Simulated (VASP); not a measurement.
Calculation: PBEsol GGA, VASP's PBE PAW potentials (set 64) (plane waves; VASP).

The input files of a VASP run:

### INCAR
```
SYSTEM  =  EuSe
PREC  =  Accurate; ENCUT  =  480; LREAL  =  .FALSE.
LASPH  =  .TRUE.
EDIFF  =  1E-7; NELM  =  100; ALGO  =  Normal
LMAXMIX  =  6
ISMEAR  =  0; SIGMA  =  0.05
GGA  =  PS
IBRION  =  2; NSW  =  30; ISIF  =  2
EDIFFG  =  -0.01
LWAVE  =  .FALSE.; LCHARG  =  .FALSE.
```

POSCAR:
```
EuSe
1
   -0.0225197800     3.0026373347     3.0026373347
    2.9801175547     0.0000000000     2.9801175547
    3.0026373347     3.0026373347    -0.0225197800
Eu Se
1 1
Direct
  0.0000000000   0.0000000000   0.0000000000
  0.5000000000   0.5000000000   0.5000000000
```

KPOINTS:
```
Automatic mesh
0
Gamma
8 8 8
0 0 0
```

POTCAR, in this order: Eu_2 Se (PBE.64 set). Program: vasp_std.

The run wrote:

**OUTCAR**
```
 ion  position               nearest neighbor table
   1  0.000  0.000  0.000-   2 3.00   2 3.00   2 3.00   2 3.00   2 3.00   2 3.00
   2  0.500  0.500  0.500-   1 3.00   1 3.00   1 3.00   1 3.00   1 3.00   1 3.00
  LATTYP: Found a body centered orthorhombic cell.
 ALAT       =     4.2145226633
 B/A-ratio  =     1.0151133501
 C/A-ratio  =     1.4249003147
 Subroutine PRICEL returns:
 Original cell was already a primitive cell.
 Subroutine GETGRP returns: Found  8 space group operations
The static configuration has the point symmetry D_2h.
The dynamic configuration has the point symmetry D_2h.
 Subroutine INISYM returns: Found  8 space group operations
 Subroutine IBZKPT returns following result:
 Found     95 irreducible k-points:

 Following reciprocal coordinates:
            Coordinates               Weight
  0.000000  0.000000  0.000000      1.000000
  0.125000  0.000000 -0.000000      4.000000
  0.250000  0.000000 -0.000000      4.000000
  0.375000  0.000000 -0.000000      4.000000
  0.500000  0.000000 -0.000000      2.000000
  0.000000  0.125000  0.000000      4.000000
  0.125000  0.125000 -0.000000      4.000000
  0.250000  0.125000 -0.000000      8.000000
  0.375000  0.125000 -0.000000      8.000000
  0.500000  0.125000 -0.000000      8.000000
 -0.375000  0.125000 -0.000000      8.000000
 -0.250000  0.125000  0.000000      8.000000
 -0.125000  0.125000 -0.000000      8.000000
  0.000000  0.250000  0.000000      4.000000
  0.125000  0.250000 -0.000000      8.000000
  0.250000  0.250000 -0.000000      4.000000
  0.375000  0.250000  0.000000      8.000000
  0.500000  0.250000 -0.000000      8.000000
 -0.375000  0.250000 -0.000000      8.000000
 -0.250000  0.250000 -0.000000      8.000000
 -0.125000  0.250000 -0.000000      8.000000
  0.000000  0.375000 -0.000000      4.000000
  0.125000  0.375000  0.000000      8.000000
  0.250000  0.375000 -0.000000      8.000000
  0.375000  0.375000  0.000000      4.000000
  0.500000  0.375000 -0.000000      8.000000
 -0.375000  0.375000  0.000000      8.000000
 -0.250000  0.375000 -0.000000      8.000000
 -0.125000  0.375000  0.000000      8.000000
  0.000000  0.500000  0.000000      2.000000
  0.125000  0.500000  0.000000      8.000000
  0.250000  0.500000 -0.000000      8.000000
  0.375000  0.500000  0.000000      8.000000
  0.500000  0.500000 -0.000000      2.000000
  0.125000  0.000000  0.125000      2.000000
  0.250000  0.000000  0.125000      4.000000
  0.375000  0.000000  0.125000      4.000000
  0.500000  0.000000  0.125000      4.000000
 -0.375000  0.000000  0.125000      4.000000
 -0.250000  0.000000  0.125000      4.000000
   k-points           NKPTS =     95   k-points in BZ     NKDIM =     95   number of bands    NBANDS=     11
   number of dos      NEDOS =    301   number of ions     NIONS =      2
   total plane-waves  NPLWV =  27000
   dimension x,y,z NGX =    30 NGY =   30 NGZ =   30
   dimension x,y,z NGXF=    60 NGYF=   60 NGZF=   60
   ions per type =               1   1
   PREC   = accura    normal or accurate (medium, high low for compatibility)
   ISTART =      0    job   : 0-new  1-cont  2-samecut
   ICHARG =      2    charge: 1-file 2-atom 10-const
   ISPIN  =      1    spin polarized calculation?
   LNONCOLLINEAR =      F non collinear calculations
   LSORBIT =      F    spin-orbit coupling
   INIWAV =      1    electr: 0-lowe 1-rand  2-diag
   ENCUT  =  480.0 eV  35.28 Ry    5.94 a.u.   7.59  7.53  7.59*2*pi/ulx,y,z
   NELM   =    100;   NELMIN=  2; NELMDL= -5     # of ELM steps
   EDIFF  = 0.1E-06   stopping-criterion for ELM
   LREAL  =      F    real-space projection
...
```

**OSZICAR**
```
       N       E                     dE             d eps       ncg     rms          rms(c)
DAV:   1     0.654186751354E+02    0.65419E+02   -0.55889E+03  2154   0.104E+03
DAV:   2    -0.510755798544E+01   -0.70526E+02   -0.66794E+02  3086   0.284E+02
DAV:   3    -0.105372852732E+02   -0.54297E+01   -0.53135E+01  3428   0.605E+01
DAV:   4    -0.106092495552E+02   -0.71964E-01   -0.71788E-01  3275   0.581E+00
DAV:   5    -0.106104429645E+02   -0.11934E-02   -0.11926E-02  3399   0.675E-01    0.145E+01
DAV:   6    -0.104749934209E+02    0.13545E+00   -0.34719E-01  3355   0.348E+00    0.930E+00
DAV:   7    -0.104823334361E+02   -0.73400E-02   -0.16106E-01  3518   0.260E+00    0.122E+00
DAV:   8    -0.104777116191E+02    0.46218E-02   -0.27552E-02  3384   0.112E+00    0.773E-02
DAV:   9    -0.104778344371E+02   -0.12282E-03   -0.60853E-04  2658   0.212E-01    0.660E-02
DAV:  10    -0.104778861834E+02   -0.51746E-04   -0.70424E-05  3377   0.733E-02    0.403E-02
DAV:  11    -0.104778863443E+02   -0.16095E-06   -0.13624E-05  3374   0.238E-02    0.103E-02
DAV:  12    -0.104778862733E+02    0.71000E-07   -0.76038E-07  3444   0.798E-03
   1 F= -.10477886E+02 E0= -.10477886E+02  d E =-.104779E+02
```

OUTCAR:
```
------------------------ aborting loop because EDIFF is reached ----------------------------------------
  FORCE on cell =-STRESS in cart. coord.  units (eV):
  Direction    XX          YY          ZZ          XY          YZ          ZX
  --------------------------------------------------------------------------------------
  Total        0.0075665      0.0061036      0.0075665      0.0000000      0.0000000      0.1172537
  in kB        0.2239204      0.1806283      0.2239204      0.0000000      0.0000000      3.4699489
  external PRESSURE =       0.2094897 kB  Pullay stress =       0.0000000 kB
  volume of cell :       54.14
      direct lattice vectors                 reciprocal lattice vectors
    -0.022519780  3.002637335  3.002637335    -0.165280672  0.166520277  0.165280672
     2.980117555  0.000000000  2.980117555     0.167778616 -0.166520277  0.167778616
     3.002637335  3.002637335 -0.022519780     0.165280672  0.166520277 -0.165280672
  FREE ENERGIE OF THE ION-ELECTRON SYSTEM (eV)
  ---------------------------------------------------
  free  energy   TOTEN  =       -10.4778862733 eV

  energy  without entropy=      -10.4778862733  energy(sigma->0) =      -10.47788627

 reached required accuracy - stopping structural energy minimisation
```
(Selected blocks of OUTCAR.)

The 4f electrons are frozen in the core of the lanthanide potential, so 4f levels, which can set the real gap, and their magnetism are missing.

The structure comes from a computed database's EuSe entry (Fm-3m); how it stands against other phases isn't given here. This cell was strained or had an atom moved on purpose.
